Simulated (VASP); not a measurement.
Method: PBE GGA, VASP's PBE PAW potentials (set 64) (plane waves; VASP).

Input for VASP

**KPOINTS**
```
Automatic mesh
0
Gamma
8 8 8
0 0 0
```

**INCAR**
```
# general
SYSTEM  = TlCl
PREC    = Accurate
ENCUT   = 400
LREAL   = .FALSE.
LASPH   = .TRUE.   # aspherical one-centre terms

# electronic loop
EDIFF   = 1E-7
NELM    = 100
ALGO    = Normal
LMAXMIX = 4   # l cut-off of mixed one-centre charges

# smearing
ISMEAR  = -5

# functional
GGA     = PE   # PBE

# ions
ISIF    = 2

# output
LWAVE   = .FALSE.
LCHARG  = .TRUE.
LORBIT  = 11
NEDOS   = 601   # DOS grid
```

**POSCAR**
```
TlCl
1.0
  3.8932625248   0.0000000000   0.0000000000
  0.0000000000   3.8932625248   0.0000000000
  0.0000000000   0.0000000000   3.8932625248
Tl Cl
1 1
Cart
  0.0000000000   0.0000000000   0.0000000000
  1.9466312624   1.9466312624   1.9466312624
```

POTCAR, in this order: Tl_d Cl (PBE.64 set). Program: vasp_std.

Output

**OUTCAR**
```
 ion  position               nearest neighbor table
   1  0.000  0.000  0.000-   2 3.37   2 3.37   2 3.37   2 3.37   2 3.37   2 3.37   2 3.37   2 3.37
  LATTYP: Found a simple cubic cell.
 ALAT       =     3.8932625248
 Subroutine PRICEL returns:
 Original cell was already a primitive cell.
 Subroutine GETGRP returns: Found 48 space group operations
The static configuration has the point symmetry O_h .
The dynamic configuration has the point symmetry O_h .
 Subroutine INISYM returns: Found 48 space group operations
 Subroutine IBZKPT returns following result:
 Found     35 irreducible k-points:

 Following reciprocal coordinates:
            Coordinates               Weight
  0.000000  0.000000  0.000000      1.000000
  0.125000  0.000000  0.000000      6.000000
  0.250000  0.000000  0.000000      6.000000
  0.375000  0.000000  0.000000      6.000000
  0.500000  0.000000  0.000000      3.000000
  0.125000  0.125000  0.000000     12.000000
  0.250000  0.125000  0.000000     24.000000
  0.375000  0.125000  0.000000     24.000000
  0.500000  0.125000  0.000000     12.000000
  0.250000  0.250000  0.000000     12.000000
  0.375000  0.250000  0.000000     24.000000
  0.500000  0.250000  0.000000     12.000000
  0.375000  0.375000  0.000000     12.000000
  0.500000  0.375000  0.000000     12.000000
  0.500000  0.500000  0.000000      3.000000
  0.125000  0.125000  0.125000      8.000000
  0.250000  0.125000  0.125000     24.000000
  0.375000  0.125000  0.125000     24.000000
  0.500000  0.125000  0.125000     12.000000
  0.250000  0.250000  0.125000     24.000000
  0.375000  0.250000  0.125000     48.000000
  0.500000  0.250000  0.125000     24.000000
  0.375000  0.375000  0.125000     24.000000
  0.500000  0.375000  0.125000     24.000000
  0.500000  0.500000  0.125000      6.000000
  0.250000  0.250000  0.250000      8.000000
  0.375000  0.250000  0.250000     24.000000
  0.500000  0.250000  0.250000     12.000000
  0.375000  0.375000  0.250000     24.000000
  0.500000  0.375000  0.250000     24.000000
  0.500000  0.500000  0.250000      6.000000
  0.375000  0.375000  0.375000      8.000000
  0.500000  0.375000  0.375000     12.000000
  0.500000  0.500000  0.375000      6.000000
  0.500000  0.500000  0.500000      1.000000
   k-points           NKPTS =     35   k-points in BZ     NKDIM =     35   number of bands    NBANDS=     14
   number of dos      NEDOS =    601   number of ions     NIONS =      2
   total plane-waves  NPLWV =  21952
   dimension x,y,z NGX =    28 NGY =   28 NGZ =   28
   dimension x,y,z NGXF=    56 NGYF=   56 NGZF=   56
   ions per type =               1   1
   PREC   = accura    normal or accurate (medium, high low for compatibility)
   ISTART =      0    job   : 0-new  1-cont  2-samecut
   ICHARG =      2    charge: 1-file 2-atom 10-const
   ISPIN  =      1    spin polarized calculation?
   LNONCOLLINEAR =      F non collinear calculations
   LSORBIT =      F    spin-orbit coupling
   INIWAV =      1    electr: 0-lowe 1-rand  2-diag
   ENCUT  =  400.0 eV  29.40 Ry    5.42 a.u.   6.35  6.35  6.35*2*pi/ulx,y,z
   NELM   =    100;   NELMIN=  2; NELMDL= -5     # of ELM steps
   EDIFF  = 0.1E-06   stopping-criterion for ELM
   LREAL  =      F    real-space projection
   NLSPLINE    = F    spline interpolate recip. space projectors
   LMAXMIX     =    4 max onsite mixed and CHGCAR
   VOSKOWN=      0    Vosko Wilk Nusair interpolation
   EDIFFG = 0.1E-05   stopping-criterion for IOM
   NSW    =      0    number of steps for IOM
   NBLOCK =      1;   KBLOCK =      1    inner block; outer block
   IBRION =     -1    ionic relax: 0-MD 1-quasi-New 2-CG
   NFREE  =      0    steps in history (QN), initial steepest desc. (CG)
...
```

**OSZICAR**
```
       N       E                     dE             d eps       ncg     rms          rms(c)
DAV:   1     0.857999817657E+02    0.85800E+02   -0.88496E+03  1068   0.101E+03
DAV:   2    -0.285187168717E+01   -0.88652E+02   -0.86575E+02  1202   0.225E+02
DAV:   3    -0.643815817635E+01   -0.35863E+01   -0.35803E+01  1082   0.421E+01
DAV:   4    -0.646309982966E+01   -0.24942E-01   -0.24941E-01  1208   0.429E+00
DAV:   5    -0.646344001464E+01   -0.34018E-03   -0.34018E-03  1130   0.476E-01    0.303E+00
DAV:   6    -0.604758660084E+01    0.41585E+00   -0.82494E-01  1112   0.524E+00    0.197E+00
DAV:   7    -0.601708413627E+01    0.30502E-01   -0.16987E-01  1042   0.209E+00    0.124E+00
DAV:   8    -0.601610640583E+01    0.97773E-03   -0.25134E-02  1058   0.120E+00    0.214E-01
DAV:   9    -0.601558861020E+01    0.51780E-03   -0.28114E-03  1192   0.295E-01    0.109E-01
DAV:  10    -0.601582837249E+01   -0.23976E-03   -0.57503E-04  1040   0.139E-01    0.351E-02
DAV:  11    -0.601582357346E+01    0.47990E-05   -0.23337E-05  1154   0.371E-02    0.107E-02
DAV:  12    -0.601582400275E+01   -0.42929E-06   -0.34578E-06  1096   0.143E-02    0.272E-03
DAV:  13    -0.601582424517E+01   -0.24242E-06   -0.62265E-07  1064   0.435E-03    0.197E-03
DAV:  14    -0.601582411771E+01    0.12746E-06   -0.10460E-07   664   0.216E-03    0.221E-04
DAV:  15    -0.601582412232E+01   -0.46077E-08   -0.10460E-08   520   0.706E-04
   1 F= -.60158241E+01 E0= -.60158241E+01  d E =0.000000E+00
```

### OUTCAR
```
------------------------ aborting loop because EDIFF is reached ----------------------------------------
  FORCE on cell =-STRESS in cart. coord.  units (eV):
  Direction    XX          YY          ZZ          XY          YZ          ZX
  --------------------------------------------------------------------------------------
  Total        0.0077900      0.0077900      0.0077900      0.0000000      0.0000000      0.0000000
  in kB        0.2114976      0.2114976      0.2114976      0.0000000      0.0000000      0.0000000
  external PRESSURE =       0.2114976 kB  Pullay stress =       0.0000000 kB
  volume of cell :       59.01
      direct lattice vectors                 reciprocal lattice vectors
     3.893262525  0.000000000  0.000000000     0.256853987  0.000000000  0.000000000
     0.000000000  3.893262525  0.000000000     0.000000000  0.256853987  0.000000000
     0.000000000  0.000000000  3.893262525     0.000000000  0.000000000  0.256853987
  FREE ENERGIE OF THE ION-ELECTRON SYSTEM (eV)
  ---------------------------------------------------
  free  energy   TOTEN  =        -6.0158241223 eV

  energy  without entropy=       -6.0158241223  energy(sigma->0) =       -6.01582412

 total charge

# of ion       s       p       d       tot
------------------------------------------
    1        1.315   0.110   9.668  11.093
    2        1.602   3.494   0.000   5.096
--------------------------------------------------
tot          2.917   3.604   9.668  16.189
```
(Selected blocks of OUTCAR.)

The compound is TlCl in the CsCl type structure. It was relaxed first.
